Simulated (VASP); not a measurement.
The cell holds one PtAl$_{2}$ (fluorite) (111) slab, with vacuum along c, ions free to move until forces fall under 0.03 eV/Å, no reconstruction beyond this cell, dipole correction on.

```
Al2Pt
1.0
    4.20246     0.00000     0.00000
   -2.10123     3.63944     0.00000
    0.00000     0.00000    32.24068
Al Pt
10 5
Direct
  0.00000   0.00000   0.26968
  0.66667   0.33333   0.36699
  0.33333   0.66667   0.31359
  0.33333   0.66667   0.47340
  0.00000   0.00000   0.42066
  0.00000   0.00000   0.57934
  0.66667   0.33333   0.52660
  0.66667   0.33333   0.68641
  0.33333   0.66667   0.63301
  0.00000   0.00000   0.73032
  0.66667   0.33333   0.28842
  0.33333   0.66667   0.39305
  0.00000   0.00000   0.50000
  0.66667   0.33333   0.60695
  0.33333   0.66667   0.71158
```

Level of theory: PBE GGA, VASP's PBE PAW potentials (set 64) (plane waves; VASP). Run with 400 eV cut-off, 8×8×1 Γ-centred mesh, first-order Methfessel-Paxton smearing of 0.10 eV, potentials Al Pt.

Slab and bulk use different k-meshes, so the surface energy is good to a few per cent at best. Unless said otherwise, spin-orbit coupling is left out, though it shifts the bands of the heavy elements here.

Q: Predict its surface energy, work function, band gap (on the k-mesh).

A: 
- surface energy = 1.16 J/m²
- work function = 4.14 eV
- band gap (on the k-mesh) = none (metal, semimetal or under 0.01 eV)

The cell is a thin slab with vacuum, built from PtAl2 (fluorite): (111) face.
